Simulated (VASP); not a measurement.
VASP runs on Rb (bcc) share one base input (PBE GGA, plane waves, VASP's PBE PAW potentials (set 64)) and change the settings named in each case.

KPOINTS:
```
K-points
0
G
8 8 8
0 0 0
```

**INCAR**
```
SYSTEM = Rb
PREC = Accurate
ENCUT = 400
EDIFF = 1E-6
NELM = 100
ALGO = Normal
LREAL = .FALSE.
LASPH = .TRUE.
ISMEAR = 1
SIGMA = 0.1
GGA = PE
LMAXMIX = 4
LWAVE = .FALSE.
LCHARG = .FALSE.
ISIF = 2
```

**POSCAR**
```
Rb
1
   -2.8073410000     2.8831920000     2.7872310000
    2.8073410000    -2.8831920000     2.7872310000
    2.8073410000     2.8831920000    -2.7872310000
Rb
1
Direct
  0.0000000000   0.0000000000   0.0000000000
```

POTCAR, in this order: Rb_sv (PBE.64 set). Program: vasp_std.

```
change       E (eV/atom)  P (GPa)  plane waves
-----------  -----------  -------  -----------
base run         -0.9293     0.03         1654
ENCUT = 200      -0.9287    -0.02          594
ENCUT = 250      -0.9284    -0.05          827
ENCUT = 300      -0.9290     0.00         1086
ENCUT = 600      -0.9292     0.04         3031
ENCUT = 650      -0.9292     0.04         3416
ENCUT = 750      -0.9292     0.04         4238
```
  The rows at low cut-off carry a Pulay error in the pressure.

The crystal is bcc Rb with its cell slightly strained to orthorhombic (Immm). The cell was not relaxed at this level.
